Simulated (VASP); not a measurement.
A cell of TbTe (space group Fm-3m) near equilibrium:

```
TbTe
1.0
    0.00000     3.04427     3.04427
    3.04427     0.00000     3.04427
    3.04427     3.04427     0.00000
Tb Te
1 1
Direct
  0.00000   0.00000   0.00000
  0.50000   0.50000   0.50000
```

Computed with PBEsol GGA, VASP's PBE PAW potentials (set 64) (plane waves; VASP).

The 4f electrons are frozen in the core of the lanthanide potential, so 4f levels, which can set the real gap, and their magnetism are missing.

| run | ΔE (meV/atom) | σxx | σyy | σzz | largest shear component, with its sign (GPa) |
|---|---|---|---|---|---|
| as it is | 0.0 | -0.04 | -0.04 | -0.04 | 0.00 |
| after one change | 3.7 | 0.13 | 2.16 | 2.16 | 0.00 |
Stress is in GPa, positive when the cell is compressed.

**Question.** What was changed between the two runs?
A) isotropic strain of +4.0 %
B) isotropic strain of -2.0 %
C) uniaxial strain of +4.0 % along x
D) biaxial strain of -1.0 % in the yz plane

**Answer.** D, biaxial strain of -1.0 % in the yz plane

The structure comes from a computed database's TbTe entry (Fm-3m); how it stands against other phases isn't given here. The electron count is odd and the run is not spin-polarised, which forces a metal.
